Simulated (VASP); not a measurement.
Output of a VASP run:

OSZICAR:
```
       N       E                     dE             d eps       ncg     rms          rms(c)
DAV:   1     0.829105790901E+02    0.82911E+02   -0.76243E+03   416   0.118E+03
DAV:   2    -0.154236001351E+01   -0.84453E+02   -0.82103E+02   421   0.281E+02
DAV:   3    -0.756001859222E+01   -0.60177E+01   -0.59968E+01   546   0.805E+01
DAV:   4    -0.769666698284E+01   -0.13665E+00   -0.13663E+00   494   0.130E+01
DAV:   5    -0.770230067919E+01   -0.56337E-02   -0.56335E-02   579   0.246E+00    0.325E+00
DAV:   6    -0.746713942982E+01    0.23516E+00   -0.26675E-01   506   0.235E+00    0.182E+00
DAV:   7    -0.740585130377E+01    0.61288E-01   -0.20694E-01   486   0.313E+00    0.474E-01
DAV:   8    -0.740724459673E+01   -0.13933E-02   -0.14362E-02   491   0.163E+00    0.170E-01
DAV:   9    -0.740749890748E+01   -0.25431E-03   -0.10639E-03   506   0.435E-01    0.298E-02
DAV:  10    -0.740750817154E+01   -0.92641E-05   -0.12561E-04   464   0.700E-02    0.113E-02
DAV:  11    -0.740751811864E+01   -0.99471E-05   -0.26065E-05   484   0.485E-02    0.621E-03
DAV:  12    -0.740751813807E+01   -0.19433E-07   -0.46080E-07   353   0.102E-02
   1 F= -.74075181E+01 E0= -.73995964E+01  d E =-.158436E-01
```

File OUTCAR:
```
------------------------ aborting loop because EDIFF is reached ----------------------------------------
  FORCE on cell =-STRESS in cart. coord.  units (eV):
  Direction    XX          YY          ZZ          XY          YZ          ZX
  --------------------------------------------------------------------------------------
  Total        0.4620378      0.4620378      0.4620378      0.0000000     -0.0000000     -0.0000000
  in kB        9.5853498      9.5853498      9.5853498      0.0000000     -0.0000000     -0.0000000
  external PRESSURE =       9.5853498 kB  Pullay stress =       0.0000000 kB
  volume of cell :       77.23
      direct lattice vectors                 reciprocal lattice vectors
     0.000000000  3.380000000  3.380000000    -0.147928994  0.147928994  0.147928994
     3.380000000  0.000000000  3.380000000     0.147928994 -0.147928994  0.147928994
     3.380000000  3.380000000  0.000000000     0.147928994  0.147928994 -0.147928994
  FREE ENERGIE OF THE ION-ELECTRON SYSTEM (eV)
  ---------------------------------------------------
  free  energy   TOTEN  =        -7.4075181381 eV

  energy  without entropy=       -7.3916745663  energy(sigma->0) =       -7.39959635
```
(Selected blocks of OUTCAR.)

**POSCAR**
```
Mg2Sn
1
    0.0000000000     3.3800000000     3.3800000000
    3.3800000000     0.0000000000     3.3800000000
    3.3800000000     3.3800000000     0.0000000000
Mg Sn
2 1
Direct
  0.2500000000   0.2500000000   0.2500000000
  0.7500000000   0.7500000000   0.7500000000
  0.0000000000   0.0000000000   0.0000000000
```

Question: Reconstruct the remaining input files.

Answer: One answer among several that fit: the input of the run itself, PBE GGA, plane waves, VASP's PBE PAW potentials (set 64).

**INCAR**
```
ALGO = Normal
EDIFF = 1E-6
ENCUT = 400
GGA = PE
ISIF = 2
ISMEAR = -1
LASPH = .True.
LCHARG = .False.
LMAXMIX = 4
LREAL = .False.
LWAVE = .False.
NELM = 100
PREC = Accurate
SIGMA = 0.1
SYSTEM = Mg2Sn
```

KPOINTS:
```
Regular mesh
0
Gamma
 6 6 6
0 0 0
```

POTCAR, in this order: Mg Sn_d (PBE.64 set). Program: vasp_std.

The compound is Mg2Sn in the antifluorite structure. The cell was not relaxed at this level. The run is one of a series of settings (ISMEAR = -1, SIGMA = 0.1 against the base run), some of them coarse on purpose.
